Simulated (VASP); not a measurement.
OSZICAR of a VASP run on CsPbI3 (space group Pm-3m):

OSZICAR:
```
       N       E                     dE             d eps       ncg     rms          rms(c)
DAV:   1     0.298740463943E+03    0.29874E+03   -0.13289E+04   528   0.911E+02
DAV:   2     0.157089749881E+02   -0.28303E+03   -0.27765E+03   676   0.270E+02
DAV:   3    -0.123012683792E+02   -0.28010E+02   -0.27960E+02   600   0.946E+01
DAV:   4    -0.133227447183E+02   -0.10215E+01   -0.10205E+01   750   0.253E+01
DAV:   5    -0.133495201425E+02   -0.26775E-01   -0.26769E-01   650   0.274E+00    0.363E+00
DAV:   6    -0.129765376290E+02    0.37298E+00   -0.64046E-01   690   0.481E+00    0.254E+00
DAV:   7    -0.129434647437E+02    0.33073E-01   -0.48019E-01   686   0.320E+00    0.129E+00
DAV:   8    -0.129609765041E+02   -0.17512E-01   -0.75664E-02   554   0.228E+00    0.334E-01
DAV:   9    -0.129593743880E+02    0.16021E-02   -0.72246E-03   666   0.788E-01    0.149E-01
DAV:  10    -0.129600754230E+02   -0.70104E-03   -0.17220E-03   566   0.252E-01    0.629E-02
DAV:  11    -0.129601931520E+02   -0.11773E-03   -0.54694E-04   576   0.187E-01    0.281E-02
DAV:  12    -0.129601975625E+02   -0.44106E-05   -0.36144E-05   648   0.388E-02    0.218E-02
DAV:  13    -0.129601984309E+02   -0.86832E-06   -0.84090E-06   500   0.190E-02
   1 F= -.14699286E+02 E0= -.14699286E+02  d E =-.438135E-25
```

**Question.** Which electronic solver shows in the log?

**Answer.** It is blocked Davidson (ALGO = Normal, or the opening steps of other solvers). The INCAR had ALGO = Normal.

**Question.** Can the final energy be trusted as converged?

**Answer.** Self-consistency was reached. It stopped with EDIFF = 1E-6, NELM = 100 (RPBE GGA with D3 dispersion (zero damping), plane waves, VASP's PBE PAW potentials (set 64)).

The structure comes from a computed database's CsPbI3 entry; how it stands against other phases isn't given here. The cell was not relaxed at this level. The run is one of a series of settings (GGA = RP, IVDW = 11 against the base run), some of them coarse on purpose.
